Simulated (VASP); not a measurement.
# RbCuBr2 (CuAu-ordered zincblende type (invented)) (P-4m2) in VASP: a series of runs

The runs below take RbCuBr2 (CuAu-ordered zincblende type (invented)) through single point, relaxation of shape and atoms at fixed volume, with PBEsol.

Program: VASP 6.6.1. These are calculated values, not measurements. Logs are shortened: lines on timing, memory, paths and dates and some standing lists are left out, and cuts for length are marked.

### 1 The cell of the first run

The structure is tetragonal, space group P-4m2 (No. 115). The conventional cell has a = 4.318 Å, b = 4.318 Å, c = 7.033 Å, α = 90.00°, β = 90.00°, γ = 90.00°. Rb (site symmetry -4m2) has 4 Br at 3.20 Å and 4 Rb at 4.32 Å within 4.4 Å. Within 3.2 Å of Cu (site symmetry -4m2) lie 4 Br at 2.45 Å. Within 3.2 Å of Br (site symmetry 2mm) lie 2 Cu at 2.45 Å and 2 Rb at 3.20 Å.

### 2 Single point, PBEsol (32.78 Å³/atom)

The input, INCAR:

```
SYSTEM = RbCuBr2
PREC = Accurate ; ENCUT = 520
EDIFF = 1E-6 ; ISMEAR = 0
SIGMA = 0.02 ; LREAL = .FALSE.
LASPH = .TRUE. ; NELM = 60
ALGO = Normal ; ISIF = 2
LWAVE = .FALSE. ; LCHARG = .FALSE.
GGA = PS ; NBANDS = 25
```

The input, KPOINTS:

```
Automatic mesh
0
G
  6 6 4
  0 0 0
```

The input, POSCAR:

```
RbCuBr2
1.0
    4.3175866408      0.0000000000      0.0000000000
    0.0000000000      4.3175866408      0.0000000000
    0.0000000000      0.0000000000      7.0332019057
Rb Cu Br
1 1 2
Direct
    0.0000000000      0.0000000000      0.0000000000
    0.5000000000      0.5000000000      0.5000000000
    0.0000000000      0.5000000000      0.3351983531
    0.5000000000      0.0000000000      0.6648016469
```

Potentials or basis: VASP PAW PBE potentials, release 64 (Rb_sv, Cu, Br).

Launch:

```
$ cat potpaw_PBE.64/Rb_sv/POTCAR potpaw_PBE.64/Cu/POTCAR potpaw_PBE.64/Br/POTCAR > POTCAR
$ mpirun -np 1 vasp_std > vasp.out
```

OUTCAR:

```text
SYSTEM = RbCuBr2
   PREC = Accurate
   ENCUT = 520
   EDIFF = 1E-6
   ISMEAR = 0
   LREAL = .FALSE.
   LASPH = .TRUE.
   NELM = 60
   ISIF = 2
   GGA = PS

 ion  position               nearest neighbor table
   1  0.000  0.000  0.000-   3 3.20   4 3.20   3 3.20   4 3.20
   2  0.500  0.500  0.500-   3 2.45   4 2.45   4 2.45   3 2.45
   3  0.000  0.500  0.335-   2 2.45   2 2.45   1 3.20   1 3.20
   4  0.500  0.000  0.665-   2 2.45   2 2.45   1 3.20   1 3.20

  LATTYP: Found a simple tetragonal cell.
 ALAT       =     4.3175866408
 C/A-ratio  =     1.6289660152

  Lattice vectors:

 A1 = (   4.3175866408,   0.0000000000,   0.0000000000)
 A2 = (   0.0000000000,   4.3175866408,   0.0000000000)
 A3 = (   0.0000000000,   0.0000000000,   7.0332019057)

Analysis of symmetry for initial positions (statically):
=====================================================================
 Subroutine PRICEL returns:
 Original cell was already a primitive cell.

 Routine SETGRP: Setting up the symmetry group for a
 simple tetragonal supercell.

 Subroutine GETGRP returns: Found  8 space group operations
 (whereof  8 operations were pure point group operations)
 out of a pool of 16 trial point group operations.

The static configuration has the point symmetry D_2d.

Analysis of symmetry for dynamics (positions and initial velocities):
=====================================================================
 Subroutine PRICEL returns:
 Original cell was already a primitive cell.

 Routine SETGRP: Setting up the symmetry group for a
 simple tetragonal supercell.

 Subroutine GETGRP returns: Found  8 space group operations
 (whereof  8 operations were pure point group operations)
 out of a pool of 16 trial point group operations.

The dynamic configuration has the point symmetry D_2d.

 Subroutine INISYM returns: Found  8 space group operations
 (whereof  8 operations are pure point group operations),
 and found     1 'primitive' translations

----------------------------------------------------------------------------------------

                                     Primitive cell

  volume of cell :     131.1098

  direct lattice vectors                    reciprocal lattice vectors
     4.317586641  0.000000000  0.000000000     0.231610870  0.000000000  0.000000000
     0.000000000  4.317586641  0.000000000     0.000000000  0.231610870  0.000000000
     0.000000000  0.000000000  7.033201906     0.000000000  0.000000000  0.142182752

  length of vectors
     4.317586641  4.317586641  7.033201906     0.231610870  0.231610870  0.142182752

  position of ions in fractional coordinates (direct lattice)
     0.000000000  0.000000000  0.000000000
     0.500000000  0.500000000  0.500000000
     0.000000000  0.500000000  0.335198353
     0.500000000  0.000000000  0.664801647

  ion indices of the primitive-cell ions
   primitive index   ion index
                 1           1
                 2           2
                 3           3
                 4           4

----------------------------------------------------------------------------------------

 KPOINTS: Automatic mesh

Automatic generation of k-mesh.
 Grid dimensions read from file:
 generate k-points for:    6    6    4

 Generating k-lattice:

  Cartesian coordinates                     Fractional coordinates (reciprocal lattice)
     0.038601812  0.000000000  0.000000000     0.166666667  0.000000000  0.000000000
     0.000000000  0.038601812  0.000000000     0.000000000  0.166666667  0.000000000
     0.000000000  0.000000000  0.035545688     0.000000000  0.000000000  0.250000000

  Length of vectors
     0.038601812  0.038601812  0.035545688

  Shift w.r.t. Gamma in fractional coordinates (k-lattice)
     0.000000000  0.000000000  0.000000000

 Subroutine IBZKPT returns following result:
 ===========================================

 Found     30 irreducible k-points:

 Following reciprocal coordinates:
            Coordinates               Weight
  0.000000  0.000000  0.000000      1.000000
  0.166667  0.000000  0.000000      4.000000
  0.333333  0.000000  0.000000      4.000000
  0.500000  0.000000  0.000000      2.000000
  0.166667  0.166667  0.000000      4.000000
  0.333333  0.166667  0.000000      8.000000
[... 16 lines left out ...]
  0.333333  0.000000  0.500000      4.000000
  0.500000  0.000000  0.500000      2.000000
 [... further k-points ...]
   k-points           NKPTS =     30   k-points in BZ     NKDIM =     30   number of bands    NBANDS=     25
   number of dos      NEDOS =    301   number of ions     NIONS =      4
   total plane-waves  NPLWV =  55296
   dimension x,y,z NGX =    32 NGY =   32 NGZ =   54
   dimension x,y,z NGXF=    64 NGYF=   64 NGZF=  108
   ions per type =               1   1   2
   NGX,Y,Z   is equivalent  to a cutoff of  12.32, 12.32, 12.76 a.u.
   NGXF,Y,Z  is equivalent  to a cutoff of  24.64, 24.64, 25.53 a.u.
 SYSTEM =  RbCuBr2
   PREC   = accura    normal or accurate (medium, high low for compatibility)
   ISTART =      0    job   : 0-new  1-cont  2-samecut
   ICHARG =      2    charge: 1-file 2-atom 10-const
   ISPIN  =      1    spin polarized calculation?
   LNONCOLLINEAR =      F non collinear calculations
   LSORBIT =      F    spin-orbit coupling
   LASPH  =      T    aspherical Exc in radial PAW
   ENCUT  =  520.0 eV  38.22 Ry    6.18 a.u.   8.03  8.03 13.08*2*pi/ulx,y,z
   NELM   =     60;   NELMIN=  2; NELMDL= -5     # of ELM steps
   EDIFF  = 0.1E-05   stopping-criterion for ELM
   LREAL  =      F    real-space projection
[... 7 lines left out ...]
   TEBEG  =    0.0;   TEEND  =   0.0 temperature during run
   PSTRESS=    0.0 pullay stress
   NELECT =      34.0000    total number of electrons
   NUPDOWN=      -1.0000    fix difference up-down
   EMIN   =  10.00;   EMAX   =-10.00  energy-range for DOS
   EFERMI =   0.00;   METHOD = LEGACY
   ISMEAR =     0;   SIGMA  =   0.02  broadening in eV -4-tet -1-fermi 0-gaus
   EFERMI_NEDOS =   21; number of points for ismear=-14 and -15
   IALGO  =     38    algorithm
   IMIX   =      4    mixing-type and parameters
     AMIX     =   0.40;   BMIX     =  1.00
     AMIX_MAG =   1.60;   BMIX_MAG =  1.00
  volume/ion in A,a.u.               =      32.78       221.19
  Fermi-wavevector in a.u.,A,eV,Ry     =   1.043973  1.972824 14.828722  1.089880
  Thomas-Fermi vector in A             =   2.178706
   LORBIT       =      0    0 simple, 1 ext, 2 COOP (PROOUT), +10 PAW based schemes
   GGA     = PS    functional components
   LHFCALC =     F    Hartree Fock is set to
   AEXX    =    0.0000 exact exchange contribution
   IVDW    =     0    specifies the selected vdW correction
   LEPSILON=     F    determine dielectric tensor
   LRPA    =     F    only Hartree local field effects (RPA)
 non-spin polarized calculation
 Gauss-broadening in eV      SIGMA  =   0.02
  energy-cutoff  :      520.00
  volume of cell :      131.11
 maximum number of plane-waves:      3584
   NGX = 17   NGY = 17   NGZ = 27

 number of electron      33.9999998 magnetization

 Free energy of the ion-electron system (eV)
  ---------------------------------------------------
  ext. energy  EPLUGINS =         0.00000000
  ---------------------------------------------------
  free energy    TOTEN  =       -12.43351359 eV

  energy without entropy =      -12.43351359  energy(sigma->0) =      -12.43351359

 E-fermi :   1.2121     XC(G=0):  -7.8475

 val. band max:        1.1132576043   @ k =   0.1667   0.0000   0.0000
 cond. band min:       2.2656649616   @ k =   0.0000   0.0000   0.0000
 fundamental gap:      1.1524073573
 Fermi energy:         1.2121024280

 k-point     1 :       0.0000    0.0000    0.0000
  band No.  band energies     occupation
      1     -25.8282      2.00000
      2     -14.0764      2.00000
      3     -13.7391      2.00000
      4      -9.9461      2.00000
      5      -9.9461      2.00000
      6      -9.7984      2.00000
[... 17 lines left out ...]
     24       8.4664      0.00000
     25       9.0663      0.00000

 k-point     2 :       0.1667    0.0000    0.0000
  band No.  band energies     occupation
      1     -25.8251      2.00000
      2     -14.0363      2.00000
      3     -13.7412      2.00000
      4      -9.9977      2.00000
      5      -9.9405      2.00000
      6      -9.8118      2.00000
[... 17 lines left out ...]
     24       8.1774      0.00000
     25       8.4120      0.00000

 k-point     3 :       0.3333    0.0000    0.0000
  band No.  band energies     occupation
      1     -25.8188      2.00000
      2     -13.9399      2.00000
      3     -13.7609      2.00000
      4     -10.0859      2.00000
      5      -9.9291      2.00000
      6      -9.8499      2.00000
[... 17 lines left out ...]
     24       8.0159      0.00000
     25       8.1814      0.00000

 k-point     4 :       0.5000    0.0000    0.0000
  band No.  band energies     occupation
      1     -25.8156      2.00000
      2     -13.8612      2.00000
      3     -13.8009      2.00000
      4     -10.1244      2.00000
      5      -9.9233      2.00000
      6      -9.8730      2.00000
[... 17 lines left out ...]
     24       8.1129      0.00000
     25       8.1607      0.00000
[... 477 lines left out ...]
 k-point    22 :       0.1667    0.0000    0.5000
  band No.  band energies     occupation
      1     -25.8250      2.00000
      2     -14.0981      2.00000
      3     -13.6690      2.00000
      4      -9.9969      2.00000
      5      -9.9400      2.00000
      6      -9.8257      2.00000
[... 17 lines left out ...]
     24       7.7175      0.00000
     25       8.3491      0.00000

 k-point    23 :       0.3333    0.0000    0.5000
  band No.  band energies     occupation
      1     -25.8187      2.00000
      2     -13.9760      2.00000
      3     -13.7225      2.00000
      4     -10.0907      2.00000
      5      -9.9287      2.00000
      6      -9.8454      2.00000
[... 17 lines left out ...]
     24       8.0756      0.00000
     25       8.4994      0.00000

 k-point    24 :       0.5000    0.0000    0.5000
  band No.  band energies     occupation
      1     -25.8156      2.00000
      2     -13.8594      2.00000
      3     -13.8046      2.00000
      4     -10.1346      2.00000
      5      -9.9230      2.00000
      6      -9.8568      2.00000
[... 17 lines left out ...]
     24       7.9733      0.00000
     25       8.5572      0.00000

 [... further k-points ...]
[... 5 lines left out ...]
  --------------------------------------------------------------------------------------
  -------------------------------------------------------------------------------------
  Total        0.6194058      0.6194058      0.6228957      0.0000000      0.0000000      0.0000000
  in kB        7.5692109      7.5692109      7.6118589      0.0000000      0.0000000      0.0000000
  external PRESSURE =       7.5834269 kB  Pullay stress =       0.0000000 kB

 VOLUME and BASIS-vectors are now :
 -----------------------------------------------------------------------------
  energy-cutoff  :      520.00
  volume of cell :      131.11
      direct lattice vectors                 reciprocal lattice vectors
     4.317586641  0.000000000  0.000000000     0.231610870  0.000000000  0.000000000
     0.000000000  4.317586641  0.000000000     0.000000000  0.231610870  0.000000000
     0.000000000  0.000000000  7.033201906     0.000000000  0.000000000  0.142182752

 POSITION                                       TOTAL-FORCE (eV/Angst)
 -----------------------------------------------------------------------------------
      0.00000      0.00000      0.00000        -0.000000     -0.000000      0.000000
      2.15879      2.15879      3.51660         0.000000      0.000000      0.000000
      0.00000      2.15879      2.35752         0.000000     -0.000000     -0.004767
      2.15879      0.00000      4.67568         0.000000     -0.000000      0.004767
 -----------------------------------------------------------------------------------
    total drift:                                0.000000      0.000000     -0.000000

  FREE ENERGIE OF THE ION-ELECTRON SYSTEM (eV)
  ---------------------------------------------------
  free  energy   TOTEN  =       -12.4335135937 eV

  energy  without entropy=      -12.4335135937  energy(sigma->0) =      -12.43351359
```

It took 2.6 min on 1 thread of Intel Xeon 6975P-C (Granite Rapids), shared host; peak memory 0.28 GiB.

Results:

```
Free energy            : -12.4335 eV
Pressure               : 0.8 GPa
Largest force          : 0.005 eV/Å
Band gap on the k mesh : 1.15 eV (least direct gap 1.18 eV)
```

Forces in eV/Å, atoms in the order of the input:
```
Rb   0.000  0.000  0.000
Cu   0.000  0.000  0.000
Br   0.000  0.000 -0.005
Br   0.000  0.000  0.005
```

Caveat: the PAW data sets were made with another functional, which shifts forces and pressure a little.

### 3 Single point, PBEsol

This run uses another cell than the first one, of 34.80 Å³/atom.

The input, INCAR:

```
ALGO = Normal
EDIFF = 1E-6
ENCUT = 520
GGA = PS
ISIF = 2
ISMEAR = 0
LASPH = T
LCHARG = F
LREAL = F
LWAVE = F
NBANDS = 25
NELM = 80
PREC = Accurate
SIGMA = 0.01
```

The input, KPOINTS:

```
k-points
0
Gamma
  6 6 4
```

The input, POSCAR:

```
RbCuBr2
1.0
    4.4609271093      0.0000000000      0.0000000000
    0.0000000000      4.4609271093      0.0000000000
    0.0000000000      0.0000000000      6.9960103632
Rb Cu Br
1 1 2
Direct
    0.0000000000      0.0000000000      0.0000000000
    0.5000000000      0.5000000000      0.5000000000
    0.0000000000      0.5000000000      0.3407035262
    0.5000000000      0.0000000000      0.6592964738
```

Potentials or basis: VASP PAW PBE potentials, release 64 (Rb_sv, Cu, Br).

Launch:

```
$ cat potpaw_PBE.64/Rb_sv/POTCAR potpaw_PBE.64/Cu/POTCAR potpaw_PBE.64/Br/POTCAR > POTCAR
$ mpirun -np 1 vasp_std > vasp.out
```

Wall time 2.4 min (1 thread of Intel Xeon 6975P-C (Granite Rapids), shared host); peak memory 0.32 GiB.

Results (log left out):

```yaml
Free_energy: -12.4383 eV
Pressure: -0.5 GPa
Largest_force: 0.003 eV/Å
Band_gap_on_the_k_mesh: 1.07 eV (least direct gap 1.16 eV)
```

Forces on the atoms (eV/Å):
```
Rb   0.000  0.000  0.000
Cu   0.000  0.000  0.000
Br   0.000  0.000 -0.003
Br   0.000  0.000  0.003
```

Levels at points of the mesh, in eV from the valence-band top:
```csv
k point,band 15,band 16,band 17,band 18,band 19,band 20
"(0.00, 0.00, 0.00)",-0.14,-0.14,-0.09,1.07,3.09,4.26
"(0.50, 0.00, 0.00)",-0.62,-0.38,-0.09,2.97,3.81,4.27
"(0.50, 0.50, 0.00)",-1.05,-0.54,-0.49,3.35,4.26,4.26
"(0.00, 0.00, 0.50)",-0.23,-0.11,-0.11,2.28,2.71,4.12
"(0.50, 0.00, 0.50)",-0.61,-0.38,-0.11,2.62,4.16,4.91
"(0.50, 0.50, 0.50)",-1.05,-0.56,-0.48,3.90,4.18,4.18
```

Caveat: the PAW data sets were made with another functional, which shifts forces and pressure a little.

### 4 Relaxation of shape and atoms at fixed volume, PBEsol (32.78 Å³/atom)

The input, INCAR:

```
PREC = Accurate
ENCUT = 600
EDIFF = 1E-6
ISMEAR = 0
SIGMA = 0.02
LREAL = F
LASPH = T
NELM = 60
ALGO = Normal
ISIF = 4
LWAVE = F
LCHARG = F
GGA = PS
IBRION = 2
NSW = 80
EDIFFG = -0.001
```

The input, KPOINTS:

```
regular mesh
0
Gamma
  6 6 4
```

The input, POSCAR:

```
RbCuBr2
1.0
    4.3490659544      0.0000000000      0.0000000000
    0.0000000000      4.3490659544      0.0000000000
    0.0000000000      0.0000000000      6.9317552489
Rb Cu Br
1 1 2
Direct
    0.0000000000      0.0000000000      0.0000000000
    0.5000000000      0.5000000000      0.5000000000
    0.0000000000      0.5000000000      0.3381170566
    0.5000000000      0.0000000000      0.6618829434
```

Launch:

```
$ cat potpaw_PBE.64/Rb_sv/POTCAR potpaw_PBE.64/Cu/POTCAR potpaw_PBE.64/Br/POTCAR > POTCAR
$ mpirun -np 1 vasp_std > vasp.out
```

It took 15 min on 1 thread of Intel Xeon 6975P-C (Granite Rapids), shared host; peak memory 0.33 GiB.

It converged, with:

```yaml
Free_energy: -12.4338 eV
Energy_gained_by_relaxing: 0.4 meV/atom
Ionic_steps: 18
Pressure_after_relaxing: 0.8 GPa
Band_gap_on_the_k_mesh: 1.15 eV (least direct gap 1.18 eV)
```

The path:
| step | energy change (eV) | largest force (eV/Å) | pressure (GPa) | volume (Å³) |
| --- | --- | --- | --- | --- |
| 1 | 0.0000 | 0.0528 | 0.89 | 131.11 |
| 2 | -0.0003 | 0.0420 | 0.88 | 131.11 |
| 3 | -0.0008 | 0.0063 | 0.86 | 131.11 |
| 4 | -0.0003 | 0.0649 | 0.75 | 131.11 |
| 5 | -0.0008 | 0.0111 | 0.81 | 131.11 |
| 6 | -0.0011 | 0.0088 | 0.86 | 131.11 |
| 7 | -0.0016 | 0.0065 | 0.79 | 131.11 |
| 8 | -0.0016 | 0.0039 | 0.80 | 131.11 |
| 9 | -0.0016 | 0.0054 | 0.74 | 131.11 |
| 10 | -0.0017 | 0.0000 | 0.75 | 131.11 |
| 11 | -0.0017 | 0.0014 | 0.74 | 131.11 |
| 12 | -0.0017 | 0.0000 | 0.75 | 131.11 |
| 13 | -0.0017 | 0.0014 | 0.75 | 131.11 |
| 14 | -0.0017 | 0.0002 | 0.75 | 131.11 |
| 15 | -0.0017 | 0.0014 | 0.76 | 131.11 |
| 16 | -0.0017 | 0.0012 | 0.75 | 131.11 |
| 17 | -0.0017 | 0.0002 | 0.74 | 131.11 |
| 18 | -0.0017 | 0.0004 | 0.75 | 131.11 |

Final structure:
```
Rb Cu Br
1.0
     4.31541    0.00000    0.00000
     0.00000    4.31541    0.00000
     0.00000    0.00000    7.04030
Rb Cu Br
1 1 2
Direct
  0.00000 0.00000 0.00000
  0.50000 0.50000 0.50000
  0.00000 0.50000 0.33499
  0.50000 0.00000 0.66501
```

Levels at points of the mesh, in eV from the valence-band top:
| k point | band 15 | band 16 | band 17 | band 18 | band 19 | band 20 |
| --- | --- | --- | --- | --- | --- | --- |
| (0.00, 0.00, 0.00) | -0.06 | -0.06 | -0.03 | 1.15 | 3.02 | 4.50 |
| (0.50, 0.00, 0.00) | -0.64 | -0.32 | -0.10 | 3.18 | 3.88 | 4.38 |
| (0.50, 0.50, 0.00) | -1.10 | -0.59 | -0.57 | 3.15 | 4.29 | 4.29 |
| (0.00, 0.00, 0.50) | -0.20 | -0.02 | -0.02 | 2.55 | 2.70 | 4.00 |
| (0.50, 0.00, 0.50) | -0.62 | -0.31 | -0.13 | 2.80 | 4.19 | 5.08 |
| (0.50, 0.50, 0.50) | -1.10 | -0.67 | -0.49 | 3.82 | 4.12 | 4.12 |

Caveat: the PAW data sets were made with another functional, which shifts forces and pressure a little.

### 5 The runs side by side

```tsv
task	cell	cutoff (eV)	smearing	gap on the mesh (eV)	pressure (GPa)
single point	a = 4.318, b = 4.318, c = 7.033 Å, 4 atoms, atomic positions A	520	gaussian 0.02 eV	1.15	0.8
single point	a = 4.461, b = 4.461, c = 6.996 Å, 4 atoms, atomic positions B	520	gaussian 0.01 eV	1.07	-0.5
relaxation of shape and atoms at fixed volume	relaxed from a = 4.349, b = 4.349, c = 6.932 Å, 4 atoms, atomic positions C	600	gaussian 0.02 eV	1.15	0.8
```

Alike in all rows: level PBEsol; potentials or basis VASP PAW PBE potentials, release 64 (Rb_sv, Cu, Br); no spin polarisation; k mesh 6 × 6 × 4.

Caveats: the PAW data sets were made with another functional, which shifts forces and pressure a little.

Total energies depend on the potentials used, so only differences within one code and one set of settings carry meaning.
